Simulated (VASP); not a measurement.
# Si (P6/mmm) in VASP: notebook

Si is run at these levels: PBE; tasks: relaxation of cell and atoms.

Everything below comes from runs of VASP 6.6.1. Logs are shortened: lines on timing, memory, paths and dates and some standing lists are left out, and cuts for length are marked.

## Step 1: The cell of the first run

It takes space group P6/mmm (No. 191, hexagonal). The conventional cell has a = 2.620 Å, b = 2.620 Å, c = 2.463 Å, α = 90.00°, β = 90.00°, γ = 120.00°. Within 3.3 Å of Si (site symmetry 6/mmm) lie 8 Si at 2.46 to 2.62 Å.

## Step 2: Relaxation of cell and atoms, PBE, target pressure 2.4 GPa, at which the enthalpy is minimised

INCAR

```
PREC = Accurate ; ENCUT = 500
EDIFF = 1E-7 ; ISMEAR = -1
SIGMA = 0.1 ; LREAL = False
LASPH = True ; NELM = 120
ALGO = Normal ; ISIF = 3
LWAVE = False ; LCHARG = False
GGA = PE ; IBRION = 2
NSW = 60 ; EDIFFG = -0.005
PSTRESS = 24.0 ; GGA_COMPAT = False
NELMIN = 4
```

KPOINTS

```
Automatic mesh
0
Gamma
  16 16 15
```

POSCAR

```
Si
1.0
    2.6196865946      0.0000000000      0.0000000000
   -1.3098432973      2.2687151408      0.0000000000
    0.0000000000      0.0000000000      2.4625053989
Si
1
Direct
    0.0000000000      0.0000000000      0.0000000000
```

Potentials or basis: VASP PAW PBE potentials, release 64 (Si).

Run with:

```sh
$ cat potpaw_PBE.64/Si/POTCAR > POTCAR
$ mpirun -np 1 vasp_std > vasp.out
```

OUTCAR:

```text
PREC = Accurate
   ENCUT = 500
   EDIFF = 1E-7
   ISMEAR = -1
   LREAL = False
   LASPH = True
   NELM = 120
   ISIF = 3
   GGA = PE
   IBRION = 2
   NSW = 60
   EDIFFG = -0.005
   PSTRESS = 24.0
   NELMIN = 4

 ion  position               nearest neighbor table
   1  0.000  0.000  0.000-

  LATTYP: Found a hexagonal cell.
 ALAT       =     2.6196865946
 C/A-ratio  =     0.9400000000

  Lattice vectors:

 A1 = (   2.6196865946,   0.0000000000,   0.0000000000)
 A2 = (  -1.3098432973,   2.2687151408,   0.0000000000)
 A3 = (   0.0000000000,   0.0000000000,   2.4625053989)

Analysis of symmetry for initial positions (statically):
=====================================================================
 Subroutine PRICEL returns:
 Original cell was already a primitive cell.

 Routine SETGRP: Setting up the symmetry group for a
 hexagonal supercell.

 Subroutine GETGRP returns: Found 24 space group operations
 (whereof 24 operations were pure point group operations)
 out of a pool of 24 trial point group operations.

The static configuration has the point symmetry D_6h.

Analysis of symmetry for dynamics (positions and initial velocities):
=====================================================================
 Subroutine PRICEL returns:
 Original cell was already a primitive cell.

 Routine SETGRP: Setting up the symmetry group for a
 hexagonal supercell.

 Subroutine GETGRP returns: Found 24 space group operations
 (whereof 24 operations were pure point group operations)
 out of a pool of 24 trial point group operations.

The dynamic configuration has the point symmetry D_6h.

 Subroutine INISYM returns: Found 24 space group operations
 (whereof 24 operations are pure point group operations),
 and found     1 'primitive' translations

----------------------------------------------------------------------------------------

                                     Primitive cell

  volume of cell :      14.6355

  direct lattice vectors                    reciprocal lattice vectors
     2.619686595  0.000000000  0.000000000     0.381725051  0.220389061  0.000000000
    -1.309843297  2.268715141  0.000000000     0.000000000  0.440778122  0.000000000
     0.000000000  0.000000000  2.462505399     0.000000000  0.000000000  0.406090480

  length of vectors
     2.619686595  2.619686595  2.462505399     0.440778122  0.440778122  0.406090480

  position of ions in fractional coordinates (direct lattice)
     0.000000000  0.000000000  0.000000000

  ion indices of the primitive-cell ions
   primitive index   ion index
                 1           1

----------------------------------------------------------------------------------------

 KPOINTS: Automatic mesh

Automatic generation of k-mesh.
 Grid dimensions read from file:
 generate k-points for:   16   16   15

 Generating k-lattice:

  Cartesian coordinates                     Fractional coordinates (reciprocal lattice)
     0.023857816  0.013774316  0.000000000     0.062500000  0.000000000  0.000000000
     0.000000000  0.027548633  0.000000000     0.000000000  0.062500000  0.000000000
     0.000000000  0.000000000  0.027072699     0.000000000  0.000000000  0.066666667

  Length of vectors
     0.027548633  0.027548633  0.027072699

  Shift w.r.t. Gamma in fractional coordinates (k-lattice)
     0.000000000  0.000000000  0.000000000

 Subroutine IBZKPT returns following result:
 ===========================================

 Found    240 irreducible k-points:

 Following reciprocal coordinates:
            Coordinates               Weight
  0.000000  0.000000  0.000000      1.000000
  0.062500  0.000000  0.000000      6.000000
  0.125000  0.000000  0.000000      6.000000
  0.187500  0.000000  0.000000      6.000000
  0.250000  0.000000  0.000000      6.000000
  0.312500 -0.000000  0.000000      6.000000
[... 16 lines left out ...]
  0.187500  0.187500  0.000000      6.000000
  0.250000  0.187500  0.000000     12.000000
 [... further k-points ...]
   k-points           NKPTS =    240   k-points in BZ     NKDIM =    240   number of bands    NBANDS=      6
   number of dos      NEDOS =    301   number of ions     NIONS =      1
   total plane-waves  NPLWV =   7200
   dimension x,y,z NGX =    20 NGY =   20 NGZ =   18
   dimension x,y,z NGXF=    40 NGYF=   40 NGZF=   36
   ions per type =               1
   NGX,Y,Z   is equivalent  to a cutoff of  12.69, 12.69, 12.15 a.u.
   NGXF,Y,Z  is equivalent  to a cutoff of  25.38, 25.38, 24.30 a.u.
 SYSTEM =  unknown system
   PREC   = accura    normal or accurate (medium, high low for compatibility)
   ISTART =      0    job   : 0-new  1-cont  2-samecut
   ICHARG =      2    charge: 1-file 2-atom 10-const
   ISPIN  =      1    spin polarized calculation?
   LNONCOLLINEAR =      F non collinear calculations
   LSORBIT =      F    spin-orbit coupling
   LASPH  =      T    aspherical Exc in radial PAW
   ENCUT  =  500.0 eV  36.75 Ry    6.06 a.u.   4.78  4.78  4.49*2*pi/ulx,y,z
   NELM   =    120;   NELMIN=  4; NELMDL= -5     # of ELM steps
   EDIFF  = 0.1E-06   stopping-criterion for ELM
   LREAL  =      F    real-space projection
   EDIFFG = -.5E-02   stopping-criterion for IOM
   NSW    =     60    number of steps for IOM
   IBRION =      2    ionic relax: 0-MD 1-quasi-New 2-CG
   NFREE  =      1    steps in history (QN), initial steepest desc. (CG)
   ISIF   =      3    stress and relaxation
   ISYM   =      2    0-nonsym 1-usesym 2-fastsym
   POTIM  = 0.5000    time-step for ionic-motion
   TEBEG  =    0.0;   TEEND  =   0.0 temperature during run
   PSTRESS=   24.0 pullay stress
   NELECT =       4.0000    total number of electrons
   NUPDOWN=      -1.0000    fix difference up-down
   EMIN   =  10.00;   EMAX   =-10.00  energy-range for DOS
   EFERMI =   0.00;   METHOD = LEGACY
   ISMEAR =    -1;   SIGMA  =   0.10  broadening in eV -4-tet -1-fermi 0-gaus
   EFERMI_NEDOS =   21; number of points for ismear=-14 and -15
   IALGO  =     38    algorithm
   IMIX   =      4    mixing-type and parameters
     AMIX     =   0.40;   BMIX     =  1.00
     AMIX_MAG =   1.60;   BMIX_MAG =  1.00
  volume/ion in A,a.u.               =      14.64        98.76
  Fermi-wavevector in a.u.,A,eV,Ry     =   1.062411  2.007666 15.357136  1.128718
  Thomas-Fermi vector in A             =   2.197861
   LORBIT       =      0    0 simple, 1 ext, 2 COOP (PROOUT), +10 PAW based schemes
   GGA     = PE    functional components
   LHFCALC =     F    Hartree Fock is set to
   AEXX    =    0.0000 exact exchange contribution
   IVDW    =     0    specifies the selected vdW correction
   LEPSILON=     F    determine dielectric tensor
   LRPA    =     F    only Hartree local field effects (RPA)
 conjugate gradient relaxation of ions
 non-spin polarized calculation
  energy-cutoff  :      500.00
  volume of cell :       14.64
 maximum number of plane-waves:       393
 NGX is ok and might be reduce to    20
   NGX =  9   NGY =  9   NGZ =  9

--------------------------------------- Ionic step        1  -------------------------------------------

 number of electron       4.0000000 magnetization

 Free energy of the ion-electron system (eV)
  ---------------------------------------------------
  ext. energy  EPLUGINS =         0.00000000
  ---------------------------------------------------
  free energy    TOTEN  =        -5.11656768 eV

  energy without entropy =       -5.10390322  energy(sigma->0) =       -5.11023545

------------------------ aborting loop because EDIFF is reached ----------------------------------------

  FORCE on cell =-STRESS in cart. coord.  units (eV):
  Direction    XX          YY          ZZ          XY          YZ          ZX
  --------------------------------------------------------------------------------------
  -------------------------------------------------------------------------------------
  Total        0.3239837      0.3239837      0.2594062      0.0000000     -0.0000000      0.0000000
  in kB       35.4672252     35.4672252     28.3977798      0.0000000     -0.0000000      0.0000000
  external PRESSURE =       9.1107434 kB  Pullay stress =      24.0000000 kB
[... 133 lines left out ...]
  enthalpy is  TOTEN    =        -4.8977099535 eV   P V=        0.2210374923

--------------------------------------- Ionic step        5  -------------------------------------------

 number of electron       4.0000000 magnetization

 Free energy of the ion-electron system (eV)
  ---------------------------------------------------
  ext. energy  EPLUGINS =         0.00000000
  ---------------------------------------------------
  free energy    TOTEN  =        -5.11867736 eV

  energy without entropy =       -5.10574707  energy(sigma->0) =       -5.11221221

 E-fermi :   9.6189     XC(G=0): -11.0469

 val. band max:        9.5408060829   @ k =   0.2500   0.0625   0.0667
 cond. band min:       9.6346493276   @ k =   0.3750   0.0625   0.4000
 fundamental gap:      0.0938432447
 Fermi energy:         9.6189157115

 k-point     1 :       0.0000    0.0000    0.0000
  band No.  band energies     occupation
      1      -4.4681      2.00000
      2      17.1602      0.00000
      3      17.7301      0.00000
      4      19.8481      0.00000
      5      19.8481      0.00000
      6      21.8319      0.00000

 k-point     2 :       0.0625    0.0000    0.0000
  band No.  band energies     occupation
      1      -4.3591      2.00000
      2      16.6972      0.00000
      3      17.8214      0.00000
      4      19.1166      0.00000
      5      19.1589      0.00000
      6      21.8605      0.00000
[... 190 lines left out ...]
 k-point    24 :       0.2500    0.1875    0.0000
  band No.  band energies     occupation
      1      -0.4865      2.00000
      2       7.8207      2.00000
      3       9.6394      0.89799
      4      21.0152      0.00000
      5      21.9238      0.00000
      6      25.0449      0.00000

 [... further k-points ...]
[... 5 lines left out ...]
  --------------------------------------------------------------------------------------
  -------------------------------------------------------------------------------------
  Total        0.2187801      0.2187801      0.2241254      0.0000000      0.0000000      0.0000000
  in kB       23.7634166     23.7634165     24.3440069      0.0000000      0.0000000      0.0000000
  external PRESSURE =      -0.0430533 kB  Pullay stress =      24.0000000 kB
[... 16 lines left out ...]
  FREE ENERGIE OF THE ION-ELECTRON SYSTEM (eV)
  ---------------------------------------------------
  free  energy   TOTEN  =        -5.1186773617 eV

  energy  without entropy=       -5.1057470678  energy(sigma->0) =       -5.11221221

  enthalpy is  TOTEN    =        -4.8977190847 eV   P V=        0.2209582770

 reached required accuracy - stopping structural energy minimisation
```

It took 32 s on 1 thread of Intel Xeon 6975P-C, shared host; peak memory 0.13 GiB.

What came out:

* Free energy: -5.1187 eV
* Relaxed volume: 14.75 Å³/atom
* Relaxed cell: a = 2.629 Å, b = 2.629 Å, c = 2.463 Å, α = 90.00°, β = 90.00°, γ = 120.00°
* Space group after relaxing (to 0.05 Å): P6/mmm (No. 191)
* Energy change on relaxing (the enthalpy is what falls): -2.1 meV/atom
* Ionic steps: 5
* Pressure after relaxing: 2.4 GPa
* Band gap on the k mesh: zero (band 2 reaches 17.16 eV, above the bottom of band 3 at 5.64 eV)

The path:
```tsv
step	energy change (eV)	largest force (eV/Å)	pressure (GPa)	volume (Å³)
1	0.0000	0.0000	3.31	14.64
2	-0.0029	0.0000	1.90	14.81
3	-0.0021	0.0000	2.36	14.75
4	-0.0022	0.0000	2.34	14.76
5	-0.0021	0.0000	2.40	14.75
```

Final structure:
```yaml
crystal:
  lattice:
    - [2.62945, 0.00000, 0.00000]
    - [-1.31473, 2.27717, 0.00000]
    - [0.00000, 0.00000, 2.46348]
  atoms:
    - { symbol: Si, position: [0.00000, 0.00000, 0.00000] }
```

Caveat: the cell is relaxed towards a set pressure, so the enthalpy falls and the energy may rise.

(Part 1 of 2 ends here.)
